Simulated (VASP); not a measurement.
Enthalpies of AlAs started in several structure types, each of which keeps its space group, in meV/atom over the zinc blende form. Method: PBEsol GGA, VASP's PBE PAW potentials (set 64) (plane waves; VASP 6.6.1).

```
P (GPa)  zinc blende  rock salt  wurtzite  CsCl type
-------  -----------  ---------  --------  ---------
0                  0        200         7        521
5                  0         57         5        350
10                 0        -72         5        200
20                 0       -304         5        -90
30                 0       -515         4       -354
45                 0       -803         4       -718
```

Q: Which of these forms is stable at each pressure?

A: The zinc blende form is lowest at zero pressure; rock salt takes over from zinc blende near 7 GPa (by linear interpolation, static lattice, among these forms alone).

Structures that changed their space group on the way, and pressures that one of them lacks, are left out.
